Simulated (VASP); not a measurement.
These are r2SCAN meta-GGA, VASP's PBE PAW potentials (set 64) (plane waves; VASP 6.6.1) values and carry that method's errors.

VASP ran on this input.

INCAR:
```
# general
SYSTEM  = Na2S
PREC    = Accurate
ENCUT   = 520
LREAL   = .False.   # projection in real space or not
LASPH   = .True.   # aspherical one-centre terms

# electronic loop
EDIFF   = 1E-7   # SCF stop (eV)
NELM    = 100   # most electronic steps
ALGO    = Normal   # blocked Davidson
LMIXTAU = .True.

# smearing
ISMEAR  = -5   # tetrahedra, Bloechl

# functional
METAGGA = R2SCAN

# ions
ISIF    = 2   # forces and stress, cell fixed

# output
LWAVE   = .False.
LCHARG  = .False.
LORBIT  = 11
NEDOS   = 601

# other
LEFG    = .True.
```

File KPOINTS_OPT:
```
k-points along high-symmetry lines
10
Line-mode
Reciprocal
  0.000000   0.000000   0.000000 ! GAMMA
  0.500000   0.000000   0.500000 ! X

  0.500000   0.000000   0.500000 ! X
  0.625000   0.250000   0.625000 ! U

  0.375000   0.375000   0.750000 ! K
  0.000000   0.000000   0.000000 ! GAMMA

  0.000000   0.000000   0.000000 ! GAMMA
  0.500000   0.500000   0.500000 ! L

  0.500000   0.500000   0.500000 ! L
  0.500000   0.250000   0.750000 ! W

  0.500000   0.250000   0.750000 ! W
  0.500000   0.000000   0.500000 ! X
```

**POSCAR**
```
Na2S
1.0
  0.0000000000   3.2553343936   3.2553343936
  3.2553343936   0.0000000000   3.2553343936
  3.2553343936   3.2553343936   0.0000000000
Na S
2 1
Cartesian
  1.6276671968   1.6276671968   1.6276671968
  4.8830015904   4.8830015904   4.8830015904
  3.2553343936   3.2553343936   6.5106687872
```

File KPOINTS:
```
Automatic mesh
0
Gamma
7 7 7
0 0 0
```

POTCAR, in this order: Na_pv S (PBE.64 set). Program: vasp_std.

Output

OUTCAR:
```
 ion  position               nearest neighbor table
   1  0.250  0.250  0.250-
   2  0.750  0.750  0.750-
   3  0.000  0.000  0.000-
  LATTYP: Found a face centered cubic cell.
 ALAT       =     6.5106687872
 Subroutine PRICEL returns:
 Original cell was already a primitive cell.
 Subroutine GETGRP returns: Found 48 space group operations
The static configuration has the point symmetry O_h .
The dynamic configuration has the point symmetry O_h .
 Subroutine INISYM returns: Found 48 space group operations
 Subroutine IBZKPT returns following result:
 Found     20 irreducible k-points:

 Following reciprocal coordinates:
            Coordinates               Weight
  0.000000  0.000000  0.000000      1.000000
  0.142857  0.000000  0.000000      8.000000
  0.285714  0.000000  0.000000      8.000000
  0.428571  0.000000  0.000000      8.000000
  0.142857  0.142857  0.000000      6.000000
  0.285714  0.142857  0.000000     24.000000
  0.428571  0.142857  0.000000     24.000000
 -0.428571  0.142857  0.000000     24.000000
 -0.285714  0.142857  0.000000     24.000000
 -0.142857  0.142857  0.000000     12.000000
  0.285714  0.285714  0.000000      6.000000
  0.428571  0.285714  0.000000     24.000000
 -0.428571  0.285714  0.000000     24.000000
 -0.285714  0.285714  0.000000     12.000000
  0.428571  0.428571  0.000000      6.000000
 -0.428571  0.428571  0.000000     12.000000
  0.428571  0.285714  0.142857     24.000000
 -0.428571  0.285714  0.142857     48.000000
 -0.428571  0.428571  0.142857     24.000000
 -0.285714  0.428571  0.142857     24.000000
   k-points           NKPTS =     20   k-points in BZ     NKDIM =     20   number of bands    NBANDS=     14
   number of dos      NEDOS =    601   number of ions     NIONS =      3
   total plane-waves  NPLWV =  46656
   dimension x,y,z NGX =    36 NGY =   36 NGZ =   36
   dimension x,y,z NGXF=    72 NGYF=   72 NGZF=   72
   ions per type =               2   1
   PREC   = accura    normal or accurate (medium, high low for compatibility)
   ISTART =      0    job   : 0-new  1-cont  2-samecut
   ICHARG =      2    charge: 1-file 2-atom 10-const
   ISPIN  =      1    spin polarized calculation?
   LNONCOLLINEAR =      F non collinear calculations
   LSORBIT =      F    spin-orbit coupling
   INIWAV =      1    electr: 0-lowe 1-rand  2-diag
   ENCUT  =  520.0 eV  38.22 Ry    6.18 a.u.   8.56  8.56  8.56*2*pi/ulx,y,z
   NELM   =    100;   NELMIN=  2; NELMDL= -5     # of ELM steps
   EDIFF  = 0.1E-06   stopping-criterion for ELM
   LREAL  =      F    real-space projection
   NLSPLINE    = F    spline interpolate recip. space projectors
   LMAXMIX     =    2 max onsite mixed and CHGCAR
   VOSKOWN=      0    Vosko Wilk Nusair interpolation
   EDIFFG = 0.1E-05   stopping-criterion for IOM
   NSW    =      0    number of steps for IOM
   NBLOCK =      1;   KBLOCK =      1    inner block; outer block
   IBRION =     -1    ionic relax: 0-MD 1-quasi-New 2-CG
   NFREE  =      0    steps in history (QN), initial steepest desc. (CG)
   ISIF   =      2    stress and relaxation
   ISYM   =      2    0-nonsym 1-usesym 2-fastsym
   TEIN   =    0.0    initial temperature
   TEBEG  =    0.0;   TEEND  =   0.0 temperature during run
   SMASS  =  -3.00    Nose mass-parameter (am)
   PSTRESS=    0.0 pullay stress
   NELECT =      20.0000    total number of electrons
   EFERMI =   0.00;   METHOD = LEGACY
   ISMEAR =    -5;   SIGMA  =   0.20  broadening in eV -4-tet -1-fermi 0-gaus
   IALGO  =     38    algorithm
   LDIAG  =      T    sub-space diagonalisation (order eigenvalues)
   IMIX   =      4    mixing-type and parameters
     AMIX     =   0.40;   BMIX     =  1.00
...
```

**OSZICAR**
```
       N       E                     dE             d eps       ncg     rms          rms(c)
DAV:   1     0.138787810488E+03    0.13879E+03   -0.10946E+04   560   0.153E+03
DAV:   2    -0.881627890850E+01   -0.14760E+03   -0.14525E+03   596   0.376E+02
DAV:   3    -0.214645037373E+02   -0.12648E+02   -0.12574E+02   712   0.104E+02
DAV:   4    -0.217078625645E+02   -0.24336E+00   -0.24324E+00   656   0.158E+01
DAV:   5    -0.217127516119E+02   -0.48890E-02   -0.48886E-02   756   0.227E+00    0.378E+00
DAV:   6    -0.190070042552E+02    0.27057E+01   -0.21560E+00   626   0.139E+01    0.399E+00
DAV:   7    -0.185706546475E+02    0.43635E+00   -0.30283E-01   584   0.777E+00    0.201E+00
DAV:   8    -0.197237115046E+02   -0.11531E+01   -0.86243E-01   560   0.621E+00    0.108E+00
DAV:   9    -0.189214044820E+02    0.80231E+00   -0.38048E-01   566   0.621E+00    0.635E-01
DAV:  10    -0.187601611970E+02    0.16124E+00   -0.23403E-01   560   0.669E+00    0.239E-01
DAV:  11    -0.189136471627E+02   -0.15349E+00   -0.15325E-01   560   0.519E+00    0.283E-01
DAV:  12    -0.189229312784E+02   -0.92841E-02   -0.32590E-03   710   0.791E-01    0.241E-01
DAV:  13    -0.189586770023E+02   -0.35746E-01   -0.66367E-02   560   0.314E+00    0.243E-01
DAV:  14    -0.189551435714E+02    0.35334E-02   -0.19438E-03   596   0.479E-01    0.314E-01
DAV:  15    -0.189537772697E+02    0.13663E-02   -0.26656E-04   590   0.209E-01    0.333E-01
DAV:  16    -0.189625245646E+02   -0.87473E-02   -0.13429E-02   560   0.153E+00    0.688E-02
DAV:  17    -0.189657458863E+02   -0.32213E-02   -0.21231E-03   572   0.531E-01    0.265E-02
DAV:  18    -0.189657231369E+02    0.22749E-04   -0.38048E-04   572   0.253E-01    0.441E-02
DAV:  19    -0.189659541641E+02   -0.23103E-03   -0.12700E-04   572   0.155E-01    0.779E-02
DAV:  20    -0.189661658850E+02   -0.21172E-03   -0.10172E-04   572   0.134E-01    0.472E-02
DAV:  21    -0.189661841970E+02   -0.18312E-04   -0.93297E-06   620   0.259E-02    0.238E-02
DAV:  22    -0.189661821488E+02    0.20481E-05   -0.32377E-06   572   0.150E-02    0.151E-02
DAV:  23    -0.189661734297E+02    0.87191E-05   -0.18306E-06   572   0.153E-02    0.941E-03
DAV:  24    -0.189661682058E+02    0.52239E-05   -0.44457E-06   620   0.165E-02    0.117E-03
DAV:  25    -0.189661690319E+02   -0.82607E-06   -0.48033E-07   572   0.917E-03    0.428E-03
DAV:  26    -0.189661662175E+02    0.28144E-05   -0.82183E-08   448   0.296E-03    0.302E-03
DAV:  27    -0.189661652871E+02    0.93032E-06   -0.28569E-08   382   0.213E-03    0.172E-03
DAV:  28    -0.189661663607E+02   -0.10735E-05   -0.26915E-08   442   0.269E-03    0.529E-04
DAV:  29    -0.189661665149E+02   -0.15423E-06   -0.37164E-09   346   0.101E-03    0.440E-05
DAV:  30    -0.189661671222E+02   -0.60732E-06   -0.31708E-09   352   0.786E-04    0.613E-05
DAV:  31    -0.189661671287E+02   -0.64288E-08   -0.68605E-10   352   0.483E-04
   1 F= -.18966167E+02 E0= -.18966167E+02  d E =0.000000E+00
       N       E                     dE             ncg
       N       E                     dE             ncg
       N       E                     dE             ncg
```

### OUTCAR
```
------------------------ aborting loop because EDIFF is reached ----------------------------------------
  FORCE on cell =-STRESS in cart. coord.  units (eV):
  Direction    XX          YY          ZZ          XY          YZ          ZX
  --------------------------------------------------------------------------------------
  Total       -0.0338031     -0.0338031     -0.0338031      0.0000000      0.0000000     -0.0000000
  in kB       -0.7849646     -0.7849646     -0.7849646      0.0000000      0.0000000     -0.0000000
  external PRESSURE =      -0.7849646 kB  Pullay stress =       0.0000000 kB
  volume of cell :       68.99
      direct lattice vectors                 reciprocal lattice vectors
     0.000000000  3.255334394  3.255334394    -0.153594052  0.153594052  0.153594052
     3.255334394  0.000000000  3.255334394     0.153594052 -0.153594052  0.153594052
     3.255334394  3.255334394  0.000000000     0.153594052  0.153594052 -0.153594052
 POSITION                                       TOTAL-FORCE (eV/Angst)
 -----------------------------------------------------------------------------------
      1.62767      1.62767      1.62767         0.000000      0.000000      0.000000
      4.88300      4.88300      4.88300        -0.000000     -0.000000     -0.000000
      0.00000      0.00000      0.00000         0.000000      0.000000      0.000000
 -----------------------------------------------------------------------------------
    total drift:                                0.000000      0.000000      0.000000
  FREE ENERGIE OF THE ION-ELECTRON SYSTEM (eV)
  ---------------------------------------------------
  free  energy   TOTEN  =       -18.9661671287 eV

  energy  without entropy=      -18.9661671287  energy(sigma->0) =      -18.96616713

 total charge

# of ion       s       p       d       tot
------------------------------------------
    1        0.058   5.989   0.000   6.047
    2        0.058   5.989   0.000   6.047
    3        1.297   2.462   0.000   3.759
--------------------------------------------------
tot          1.414  14.440   0.000  15.854
```
(Selected blocks of OUTCAR.)

File OUTCAR:
```
 val. band max:       -0.0732801536   @ k =   0.0000   0.0000   0.0000

 cond. band min:       3.0397093232   @ k =   0.0000   0.0000   0.0000


 Fermi energy:        -0.0708459301

 k-point     1 :       0.0000    0.0000    0.0000
  band No.  band energies     occupation
      1     -23.0968      2.00000
      2     -23.0964      2.00000
      3     -23.0964      2.00000
      4     -23.0447      2.00000
      5     -23.0443      2.00000
      6     -23.0443      2.00000
      7     -10.6502      2.00000
      8      -0.0733      2.00000
      9      -0.0733      2.00000
     10      -0.0733      2.00000
     11       3.0397      0.00000
     12       8.3945      0.00000
     13       8.3945      0.00000
     14       8.3951      0.00000

 k-point     2 :       0.1429    0.0000    0.0000
  band No.  band energies     occupation
      1     -23.0949      2.00000
      2     -23.0943      2.00000
      3     -23.0940      2.00000
      4     -23.0484      2.00000
      5     -23.0474      2.00000
      6     -23.0470      2.00000
      7     -10.6041      2.00000
      8      -0.5062      2.00000
      9      -0.0980      2.00000
     10      -0.0979      2.00000
     11       3.6184      0.00000
     12       8.1323      0.00000
     13       8.4762      0.00000
     14       8.4767      0.00000

 k-point     3 :       0.2857    0.0000    0.0000
  band No.  band energies     occupation
      1     -23.0902      2.00000
      2     -23.0875      2.00000
      3     -23.0872      2.00000
      4     -23.0586      2.00000
      5     -23.0550      2.00000
      6     -23.0546      2.00000
      7     -10.4975      2.00000
      8      -1.2054      2.00000
      9      -0.1514      2.00000
     10      -0.1513      2.00000
     11       4.6481      0.00000
     12       7.5533      0.00000
     13       8.0519      0.00000
     14       8.0522      0.00000

 k-point     4 :       0.4286    0.0000    0.0000
  band No.  band energies     occupation
...
```

The compound is Na2S in the antifluorite structure. It was relaxed first.
